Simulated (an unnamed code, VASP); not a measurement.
# Cross-check of CaF2 between VASP and the unnamed code

Wanted: the spread between two codes on one cell, functional and k mesh. The cell is taken from a series of runs on this material, whose earlier steps may have relaxed, scaled, displaced or heated it; both programs get it as it stands.

Calculated with the unnamed code; plane waves, with VASP 6.6.1 beside it; HSE06.

### Step 1. The starting structure

The structure is cubic, space group Fm-3m (No. 225). Conventional cell: a = 5.456 Å, b = 5.456 Å, c = 5.456 Å, α = 90.00°, β = 90.00°, γ = 90.00°. Nearest to Ca lie 8 F at 2.36 Å. Nearest to F lie 4 Ca at 2.36 Å. Farther neighbours and most contacts between anions are not listed.

### Step 2. VASP: single point, HSE06

With cell and atoms fixed, the geometry can't cause a difference; cores, projectors, grids and the points listed under the comparison can.

Lines of VASP's logs that name or quote its potential files are left out.

The run reads the wave functions of an earlier VASP run, which isn't shown here.

File INCAR:

```
SYSTEM = CaF2
PREC = Accurate
ENCUT = 520
EDIFF = 1E-06
NELM = 100
ISMEAR = -1
SIGMA = 0.02
LREAL = .FALSE.
ALGO = Normal
LHFCALC = .TRUE.
AEXX = 0.25
GGA = PE
HFSCREEN = 0.208
LASPH = .TRUE.
NBANDS = 18
PRECFOCK = Fast
LORBIT = 11
LWAVE = .FALSE.
LCHARG = .FALSE.
KPAR = 8
ISIF = 2
```

File POSCAR:

```
CaF2
1.0
    0.0000000000      2.7278987296      2.7278987296
    2.7278987296      0.0000000000      2.7278987296
    2.7278987296      2.7278987296      0.0000000000
Ca F
1 2
Direct
    0.0000000000      0.0000000000      0.0000000000
    0.2500000000      0.2500000000      0.2500000000
    0.7500000000      0.7500000000      0.7500000000
```

File KPOINTS:

```
Automatic mesh
0
Gamma
6 6 6
0 0 0
```

The projector-augmented-wave data sets are Ca_sv and F (PBE family, release 64).

The run is started by

```bash
$ mpirun -np 8 vasp_std
```

Numbers of over 12 decimals in the logs are rounded to 6 here.

Log:

```text
[banner, memory and clock lines left out]
running    8 mpi-ranks, on    1 nodes
 distrk:  each k-point on    1 cores,    8 groups
 distr:  one band on    1 cores,    1 groups

 POSCAR found type information on POSCAR CaF
 POSCAR found :  2 types and       3 ions
|                                                                             |
|           W    W    AA    RRRRR   N    N  II  N    N   GGGG   !!!           |
|           W    W   A  A   R    R  NN   N  II  NN   N  G    G  !!!           |
|           W    W  A    A  R    R  N N  N  II  N N  N  G       !!!           |
|           W WW W  AAAAAA  RRRRR   N  N N  II  N  N N  G  GGG   !            |
|           WW  WW  A    A  R   R   N   NN  II  N   NN  G    G                |
|           W    W  A    A  R    R  N    N  II  N    N   GGGG   !!!           |
|                                                                             |
|     For optimal performance we recommend to set                             |
|       NCORE = 2 up to number-of-cores-per-socket                            |
|     NCORE specifies how many cores store one orbital (NPAR=cpu/NCORE).      |
|     This setting can greatly improve the performance of VASP for DFT.       |
|     The default, NCORE=1 might be grossly inefficient on modern             |
|     multi-core architectures or massively parallel machines. Do your        |
|     Unfortunately you need to use the default for GW and RPA                |
|     calculations (for HF NCORE is supported but not extensively tested      |
|     yet).                                                                   |
|                                                                             |

 LDA part: xc-table for (Slater+PW92), standard interpolation
 found WAVECAR, reading the header
 POSCAR, INCAR and KPOINTS ok, starting setup
 FFT: planning ... GRIDC
 FFT: planning ... GRID_SOFT
 FFT: planning ... GRID
 reading WAVECAR
 the WAVECAR file was read successfully
 initial charge from wavefunction
 entering main loop
       N       E                     dE             d eps       ncg     rms          rms(c)
DAV:   1    -0.206064469616E+02   -0.20606E+02   -0.48534E-01   680   0.764E+00    0.662E-01
DAV:   2    -0.205990692726E+02    0.73777E-02   -0.44079E-02   640   0.227E+00    0.321E-01
DAV:   3    -0.205974021340E+02    0.16671E-02   -0.98864E-03   682   0.844E-01    0.240E-01
DAV:   4    -0.205970074629E+02    0.39467E-03   -0.74962E-04   804   0.240E-01    0.146E-01
DAV:   5    -0.205967865038E+02    0.22096E-03   -0.21354E-04   712   0.140E-01    0.723E-02
DAV:   6    -0.205967267171E+02    0.59787E-04   -0.36819E-05   718   0.652E-02    0.395E-02
DAV:   7    -0.205967058501E+02    0.20867E-04   -0.80082E-06   766   0.325E-02    0.238E-02
DAV:   8    -0.205966997997E+02    0.60504E-05   -0.38166E-06   698   0.200E-02    0.146E-02
DAV:   9    -0.205966982848E+02    0.15149E-05   -0.10878E-06   554   0.121E-02    0.875E-03
DAV:  10    -0.205966980374E+02    0.24743E-06   -0.52120E-07   478   0.787E-03
   1 F= -.20596698E+02 E0= -.20596698E+02  d E =-.767910E-12
```

Parts of OUTCAR (step 2):

```text
ion  position               nearest neighbor table
   1  0.000  0.000  0.000-   3 2.36   2 2.36   3 2.36   2 2.36   3 2.36   3 2.36   2 2.36   2 2.36

  LATTYP: Found a face centered cubic cell.
 ALAT       =     5.4557974592

 Subroutine GETGRP returns: Found 48 space group operations
 (whereof 48 operations were pure point group operations)

The static configuration has the point symmetry O_h .

 Found     16 irreducible k-points:

   k-points           NKPTS =     16   k-points in BZ     NKDIM =    216   number of bands    NBANDS=     18

   dimension x,y,z NGX =    30 NGY =   30 NGZ =   30
   dimension x,y,z NGXF=    60 NGYF=   60 NGZF=   60

   ENCUT  =  520.0 eV  38.22 Ry    6.18 a.u.   7.17  7.17  7.17*2*pi/ulx,y,z

   NELECT =      24.0000    total number of electrons

 k-points in reciprocal lattice and weights: Automatic mesh
   0.00000000  0.00000000  0.00000000       0.005
   0.16666667  0.00000000  0.00000000       0.037
   0.33333333  0.00000000  0.00000000       0.037
   0.50000000  0.00000000  0.00000000       0.019
   0.16666667  0.16666667  0.00000000       0.028
   0.33333333  0.16666667  0.00000000       0.111
   0.50000000  0.16666667  0.00000000       0.111
  -0.33333333  0.16666667  0.00000000       0.111
  -0.16666667  0.16666667  0.00000000       0.056
[...]
-0.33333333  0.33333333  0.16666667       0.111
  -0.33333333  0.50000000  0.16666667       0.056

  exchange ACFDT corr.  =         0.00000000  see jH, gK, PRB 81, 115126

 average (electrostatic) potential at core
       1 -40.8803       2 -69.5431       3 -69.5431

 E-fermi :  -2.0785

 k-point     1 :       0.0000    0.0000    0.0000
  band No.  band energies     occupation
    ...
      8      -4.7629      2.00000
      9      -4.7629      2.00000
     10      -2.8230      2.00000
     11      -2.8230      2.00000
     12      -2.8230      2.00000
     13       6.8061      0.00000
     14       9.2690      0.00000
     15       9.2690      0.00000
     16      11.5588      0.00000
     17      11.5588      0.00000
    ...

 k-point     2 :       0.1667    0.0000    0.0000
  band No.  band energies     occupation
    ...
      8      -4.6346      2.00000
      9      -4.5357      2.00000
     10      -3.1234      2.00000
     11      -2.9499      2.00000
     12      -2.9499      2.00000
     13       7.4933      0.00000
     14       9.3234      0.00000
     15       9.3234      0.00000
     16      11.2912      0.00000
     17      11.4837      0.00000
    ...

 k-point     3 :       0.3333    0.0000    0.0000
  band No.  band energies     occupation
    ...
      8      -4.3316      2.00000
      9      -4.0968      2.00000
     10      -3.6363      2.00000
     11      -3.2411      2.00000
     12      -3.2411      2.00000
     13       8.8340      0.00000
     14       9.4366      0.00000
     15       9.4366      0.00000
     16      10.9336      0.00000
     17      11.3341      0.00000
    ...

  Total        0.2520150      0.2520150      0.2520150      0.0000000      0.0000000      0.0000000
  in kB        9.9454003      9.9454003      9.9454003      0.0000000      0.0000000      0.0000000
  external PRESSURE =       9.9454003 kB  Pullay stress =       0.0000000 kB

  energy-cutoff  :      520.00
  volume of cell :       40.60
      direct lattice vectors                 reciprocal lattice vectors
     0.000000000  2.727898730  2.727898730    -0.183291262  0.183291262  0.183291262
     2.727898730  0.000000000  2.727898730     0.183291262 -0.183291262  0.183291262
     2.727898730  2.727898730  0.000000000     0.183291262  0.183291262 -0.183291262

 POSITION                                       TOTAL-FORCE (eV/Angst)
 -----------------------------------------------------------------------------------
      0.00000      0.00000      0.00000        -0.000000     -0.000000      0.000000
      1.36395      1.36395      1.36395        -0.000000     -0.000000      0.000000
      4.09185      4.09185      4.09185         0.000000      0.000000     -0.000000
 -----------------------------------------------------------------------------------
    total drift:                                0.000000      0.000000      0.000000

  FREE ENERGIE OF THE ION-ELECTRON SYSTEM (eV)
  ---------------------------------------------------
  free  energy   TOTEN  =       -20.5966980374 eV

  energy  without entropy=      -20.5966980374  energy(sigma->0) =      -20.59669804

 total charge
# of ion       s       p       d       tot
------------------------------------------
    1        2.017   5.874   0.182   8.072
    2        1.741   4.429   0.000   6.170
    3        1.741   4.429   0.000   6.170
--------------------------------------------------
tot          5.500  14.731   0.182  20.413

[... 3 further parts left out ...]
```

The run ends at a pressure of 0.99 GPa.

### Step 3. The unnamed code: single point, HSE06

The unnamed code runs on its PAW soft_1 files.

The same cell, functional, mesh and smearing now go to the unnamed code.

File input.yaml:

```yaml
crystal:
  lattice:
    - [0.0, 2.7278987296, 2.7278987296]
    - [2.7278987296, 0.0, 2.7278987296]
    - [2.7278987296, 2.7278987296, 0.0]
  atoms:
    - { symbol: Ca, position: [0.0, 0.0, 0.0] }
    - { symbol: F, position: [0.25, 0.25, 0.25] }
    - { symbol: F, position: [0.75, 0.75, 0.75] }
kpoints:
  mp_grid: { grid: [6, 6, 6] }
scf:
  occupations: { method: fermi_dirac, width: 0.02 }
hamiltonian:
  xc: hse06
  pseudopotentials: { kind: paw, paw: { folder: soft_1 } }
basis:
  ecutwfc: 600
output:
  forces: true
  stress: true
```

The run is started by

```bash
$ dft run input.yaml --threads 8 --pin off --max-ram 18432MiB --backend cpu --events-out ev --progress --plain --runs-dir out
```

Log:

```text
Warning: output.stress: scf.convergence.dr2_threshold = 1e-7 eV (the SCF's general default) is looser than the 3e-10 eV advised for a printed stress (1e-10 eV for each atom of the cell: 3). What an SCF threshold leaves in a stress goes as its square root, and in the free energy as the threshold itself, and one threshold admits the most on a small cell: [figures from the program's tests cut] Set scf.convergence.dr2_threshold to 3e-10 eV or tighter. The threshold is an SCF's pass mark: one that does not reach it within its budget of iterations ends unconverged, or closes short of it on a stop that the run arms, and scf.convergence.dr2_threshold's page says what that costs each kind of run
Warning: output.stress: scf.exx.energy_threshold = 1e-6 eV is looser than the 3e-8 eV advised for a stress under a hybrid functional (1e-8 eV for each atom of the cell: 3). Every SCF of the exchange loop can meet its threshold on dr2 while the loop round them stops early: no threshold on dr2 bounds what that leaves in the stress. Set scf.exx.energy_threshold to 3e-8 eV or tighter. The threshold is the loop's pass mark: a loop that does not reach it within its budget of cycles ends unconverged, and scf.exx.energy_threshold's page has the law
Engine: dft, aarch64-unknown-linux-gnu
Pseudopotentials: kind: paw
Pseudopotential: Ca, paw, valence charge 10, recommended cutoff 420 eV (normal), soft_1/Ca.paw
Pseudopotential: F, paw, valence charge 7, recommended cutoff 420 eV (normal), soft_1/F.paw
Functional definition: HSE06
  parameter a = 0.25
  parameter omega = 0.11/bohr
  exchange = pbe_x - a*pbe_x_sr(omega) + a*exact_x_sr(omega)
  correlation = pbe_c
Crystal: 3 atoms, lattice volume = 40.599 Å³
Basis set: ecut = 600 eV, 1363 PW (Γ), exchange–correlation on 64×64×64 points (8 copies of the dense FFT grid, shifted against one another)
Bands: 16, of which v1, the nominal top of the filled ones, is band 12 counted from 1 (11 counted from 0)
Symmetry: 48 space group operations
Space group: Fm-3m (ITA 225), of the structure as read, at distance tolerance 3.4e-5 Å
k-points: 16 of 216
Non-local potential: Ca, projectors of the file, l = 0: 3, l = 1: 2, l = 2: 2
Non-local potential: F, projectors of the file, l = 0: 2, l = 1: 2, l = 2: 1
PAW form: soft (Blöchl's): semilocal exchange-correlation on the pseudo side does not see the compensation charge
PAW frozen core: Ca, regenerated for the run's functional, and the local potential with it (the file was generated under x = pbe(κ = 0.804, μ = 0.219515), c = pbe(β = 0.066725))
PAW frozen core: F, regenerated for the run's functional, and the local potential with it (the file was generated under x = pbe(κ = 0.804, μ = 0.219515), c = pbe(β = 0.066725))
PAW one-centre angular grid: Ca, 110 points (default); XC on 64 Gauss nodes
PAW one-centre angular grid: F, 110 points (default); XC on 64 Gauss nodes
Initial density: superposition of atomic densities (chi_scale 0.1, normalization cell, long waves kept (reshape's long-wave potential 0.00 eV rms))
Initial wavefunctions: pseudopotential atomic-orbital guess
Functional: x = pbe(κ = 0.804, μ = 0.219515), c = pbe(β = 0.066725), warm-up for x = pbe(κ = 0.804, μ = 0.219515) + 0.25 (exact − pbe) at short range (hse, ω = 0.207870 Å⁻¹), c = pbe(β = 0.066725); HSE06 as pw.x's `hse` composes it (authors' and Libxc's form: `xc: wpbeh`)
SCF iter   1: F=—  HF=-3442.754410 eV  |F-HF|=—  |Δ(HF+E_count)|=         —  Δρ=1.58e-1  dr2=9.91e0  ethr=1.00e-1  ⟨swp⟩=6.2  Hψ=957  notcnv=0
preconditioner: auto → none  [insulator: Δε(μ)=4.270 eV  Ē_g=15.849 eV  σ=0.020 eV  W_gap=1.00  n_scr=14 (ndim 8)  ℏωp=27.3 eV  f_vac=0.000  D(μ)=0.00/eV (n_scr^D=0)]
iter 2 solved again at ethr=1.52e-3 eV; its pass at ethr=4.13e-2 eV (dr2=3.65e-1 eV) is discarded
SCF iter   2: F=—  HF=-3439.854162 eV  |F-HF|=—  |Δ(HF+E_count)|=    2.90e0  Δρ=4.00e-2  dr2=3.72e-1  ethr=1.52e-3  ⟨swp⟩=2.9  Hψ=1338  notcnv=0  defer=1
SCF iter   3: F=—  HF=-3439.796763 eV  |F-HF|=—  |Δ(HF+E_count)|=   5.74e-2  Δρ=9.78e-3  dr2=2.42e-2  ethr=1.52e-3  ⟨swp⟩=3.3  Hψ=619  notcnv=0
SCF iter   4: F=-3439.817565 eV  HF=-3439.815658 eV  |F-HF|=1.91e-3  |Δ(HF+E_count)|=   1.89e-2  Δρ=3.09e-3  dr2=2.70e-3  ethr=1.01e-4  ⟨swp⟩=4.2  Hψ=617  notcnv=0  defer=1
SCF 1 stopped early in 4 iterations: F = -3439.817565 eV  dr2 = 2.70e-3
  greatest PAW one-centre occupation: 0.995 electrons in one spin orbital (limit 2), on the Ca atom at site 0 (counted from 0), in its partial waves of l = 0
Initial density: handed on by an earlier stage of this run
Initial wavefunctions: those handed on with the density
Functional: x = pbe(κ = 0.804, μ = 0.219515) + 0.25 (exact − pbe) at short range (hse, ω = 0.207870 Å⁻¹), c = pbe(β = 0.066725); HSE06 as pw.x's `hse` composes it (authors' and Libxc's form: `xc: wpbeh`)
Exchange kernel: α = 0.2500, screened, ω = 0.2079 Å⁻¹, Wigner–Seitz truncation, v(0) = 1046.4343 eV·Å³, q-mesh 6×6×6, nearest image of the exchange supercell L = 23.15 Å, pair-density grid 18×18×18, without the augmentation charges, whose exchange is taken in its separable form by FFT convolution over the k-point mesh (sized by the pseudopotential files, 27×27×27 at the most), smooth part of the exact exchange by density-matrix convolution
Frozen-core exchange: fock
SCF iter   1: F=—  HF=-3440.385240 eV  |F-HF|=—  |Δ(HF+E_count)|=         —  Δρ=1.07e-2  dr2=5.46e-2  ethr=1.12e-4  ⟨swp⟩=5.1  Hψ=1002  notcnv=0
preconditioner: auto → none  [insulator: Δε(μ)=9.509 eV  Ē_g=21.658 eV  σ=0.020 eV  W_gap=1.00  n_scr=14 (ndim 8)  ℏωp=27.3 eV  f_vac=0.098  D(μ)=0.00/eV (n_scr^D=0)]
SCF iter   2: F=—  HF=-3440.372619 eV  |F-HF|=—  |Δ(HF+E_count)|=   1.26e-2  Δρ=3.75e-3  dr2=4.96e-3  ethr=1.12e-4  ⟨swp⟩=4.1  Hψ=743  notcnv=0
SCF iter   3: F=—  HF=-3440.380525 eV  |F-HF|=—  |Δ(HF+E_count)|=   7.91e-3  Δρ=5.11e-4  dr2=6.00e-5  ethr=1.73e-5  ⟨swp⟩=4.2  Hψ=700  notcnv=0  defer=2
SCF iter   4: F=—  HF=-3440.380519 eV  |F-HF|=—  |Δ(HF+E_count)|=   5.53e-6  Δρ=2.07e-4  dr2=1.48e-5  ethr=2.33e-7  ⟨swp⟩=3.4  Hψ=596  notcnv=0
SCF iter   5: F=-3440.380508 eV  HF=-3440.380516 eV  |F-HF|=8.24e-6  |Δ(HF+E_count)|=   3.32e-6  Δρ=3.70e-5  dr2=4.29e-6  ethr=4.50e-8  ⟨swp⟩=3.2  Hψ=548  notcnv=0
SCF 2 stopped early in 5 iterations: F = -3440.380508 eV  dr2 = 4.29e-6
  greatest PAW one-centre occupation: 0.996 electrons in one spin orbital (limit 2), on the Ca atom at site 0 (counted from 0), in its partial waves of l = 0
hybrid outer 1: dexx = +9.931e-3 eV, tail = 2.08e-5 eV
Exchange kernel: α = 0.2500, screened, ω = 0.2079 Å⁻¹, Wigner–Seitz truncation, v(0) = 1046.4343 eV·Å³, q-mesh 6×6×6, nearest image of the exchange supercell L = 23.15 Å, pair-density grid 18×18×18, without the augmentation charges, whose exchange is taken in its separable form by FFT convolution over the k-point mesh (sized by the pseudopotential files, 27×27×27 at the most), smooth part of the exact exchange by density-matrix convolution
Frozen-core exchange: fock
SCF iter   1: F=—  HF=-3440.380700 eV  |F-HF|=—  |Δ(HF+E_count)|=         —  Δρ=1.67e-4  dr2=3.32e-6  ethr=4.33e-7  ⟨swp⟩=5.2  Hψ=746  notcnv=0
preconditioner: auto → none  [insulator: Δε(μ)=9.386 eV  Ē_g=21.492 eV  σ=0.020 eV  W_gap=1.00  n_scr=14 (ndim 8)  ℏωp=27.3 eV  f_vac=0.129  D(μ)=0.00/eV (n_scr^D=0)]
SCF iter   2: F=—  HF=-3440.380699 eV  |F-HF|=—  |Δ(HF+E_count)|=   9.45e-7  Δρ=3.24e-5  dr2=3.34e-7  ethr=1.37e-8  ⟨swp⟩=3.5  Hψ=553  notcnv=0
SCF iter   3: F=—  HF=-3440.380699 eV  |F-HF|=—  |Δ(HF+E_count)|=   7.50e-8  Δρ=8.35e-6  dr2=6.86e-8  ethr=1.27e-9  ⟨swp⟩=4.0  Hψ=630  notcnv=0
SCF iter   4: F=—  HF=-3440.380700 eV  |F-HF|=—  |Δ(HF+E_count)|=   9.66e-7  Δρ=6.64e-6  dr2=1.95e-8  ethr=9.38e-11  ⟨swp⟩=5.0  Hψ=920  notcnv=0
SCF iter   5: F=-3440.380700 eV  HF=-3440.380700 eV  |F-HF|=2.97e-9  |Δ(HF+E_count)|=   7.04e-9  Δρ=2.64e-6  dr2=5.40e-9  ethr=8.05e-11  ⟨swp⟩=2.0  Hψ=449  notcnv=0
SCF 3 converged in 5 iterations: F = -3440.380700 eV  dr2 = 5.40e-9
  Residual-converged pass: ⟨swp⟩=3.0  Hψ=547  notcnv=0  max |occ|·‖R‖ = 2.4e-6 eV (tolerance 2.4e-6 eV)  dr2=5.28e-9  dr2_onsite=1.31e-10  max |Δocc| = 0.0e0
hybrid outer 2: dexx = +1.195e-6 eV, tail = 1.54e-8 eV, Δε = 1.71e-3 eV (about 4.64e-5 eV left of the loop's levels)
hybrid SCF converged: 2 outer / 10 inner (+4 warm-up), last move |dexx| = 1.20e-6 eV, tail = 1.54e-8 eV
Stability not checked: this state was not tested for a lower state beside it, because the functional holds exact exchange (a hybrid, or Hartree-Fock), whose exchange loop this test does not read (fock_operator; see scf.lower_state_search)
Free energy (F): -3440.380700 eV
Frozen-core exchange: fock
Harris-Foulkes:  -3440.380700 eV  (|F-HF|=2.97e-9)
Internal energy: -3440.380700 eV  (E = F + TS)
E sigma→0 (E₀):  -3440.380700 eV
Fermi energy:    6.458807 eV
--- Per-component energies (eV) ---
  E_band       = -238.488317
  E_kinetic    = 656.031887
  E_local      = -1800.158629  (includes V_loc(G=0)·N_el)
  E_nonlocal   = 260.798419
  E_hartree    = 639.477503
  E_xc         = -227.360546
  E_vxc        = -285.088090  (∫ρ·V_xc dr)
  E_exx        = -82.457331  (= α·E_x^exact, valence–valence)
  E_paw        = -1251.252404  (= ΣΔE_a)
  E_vpaw       = -184.111246  (= ΣTr[D̂ρ^β])
  E_aug_tail   = 0.000342  (compensation charges beyond the density's cutoff)
  E_ewald      = -1635.247318
  E_core_change = -0.212621  (= ΣΔE_core)
  E_smearing   = -0.000000  (= −TS)
  E_closure    = -0.000001  (closes the sum)
  Σ components = -3440.380700   (vs F -3440.380700, Δ=4.55e-13)
--- Forces (eV/Å), atoms counted from 1 ---
  atom   1  Ca    -0.00000000     0.00000000     0.00000000
  atom   2  F      0.00000000     0.00000000    -0.00000000
  atom   3  F      0.00000000     0.00000000    -0.00000000
  max |Σ_I F_I| component: 4.63e-18 eV/Å
--- Stress (GPa, compression-positive) ---
        0.563022       0.000000       0.000000
        0.000000       0.563022      -0.000000
       -0.000000       0.000000       0.563022
  P = ⅓ Tr σ = 0.5630 GPa (5.630 kbar)
--- Band table (eV; the first three rows and the last of 16) ---
  k-point 0: bands = [... 8 lower, -0.4506, 1.4841, 1.4841, 1.4841, 11.1401, 13.5735]
  k-point 1: bands = [... 8 lower, -0.2248, 1.1858, 1.3574, 1.3574, 11.8256, 13.6279]
  k-point 2: bands = [... 8 lower, 0.2115, 0.6759, 1.0661, 1.0661, 13.1594, 13.7408]
  k-point 15: bands = [... 8 lower, 0.3245, 1.0110, 1.4470, 1.6875, 12.4695, 14.1475]
  guard bands above this table: 2 of the run's 16 bands. The solve was not asked for them (output.publish_guard_bands: true or output.eigenvalues: true publishes all)
```

Together with a second run for the bands (not shown), it took 2.4 min on 8 threads of Arm Neoverse V1, shared host.

The run ends at a pressure of 0.56 GPa.

### Step 4. Comparison

Known differences besides the potentials themselves: exact exchange at q = 0 is treated differently, which shows on coarse meshes; VASP keeps PBE cores, the unnamed code makes them for the functional; the cutoff is 600 eV in the unnamed code and 520 eV in VASP; VASP takes a coarser grid for exact exchange (PRECFOCK = Fast). Total energies have different zeros and are not compared.

Compared:

| quantity | unnamed code | VASP | difference |
| --- | --- | --- | --- |
| pressure (GPa) | 0.56 | 0.99 | -0.43 |
| gap on the k mesh (eV) | 9.388 | 9.360 | +0.027 |

A gap on the mesh is an upper bound, since the band edges may lie between its points.

### Step 5. Summary of results

```
difference in gap on the k mesh (single point, HSE06) : 0.027 eV
```

In words: The difference in gap on the k mesh is 0.027 eV (single point, HSE06), within the 0.08 eV picked in this series as the mark of a large difference. Such differences can come from data sets, numerical settings and the points named under the comparisons, not from the functional's error against experiment.

[Lines on the potential files, build, host, timing and source positions are cut from VASP's logs without a mark.]

[Logs are printed without paths, hosts, clocks, repeated set-up lines and the standing remarks that a program may print on its own settings, such as how far it seeks lower states.]

[Hosts, paths, dates, database ids (printed as entryN), source tags and the programs' standing remarks are cut or masked in the printed files.]

[VASP runs that did not converge can be left out without a line of their own.]
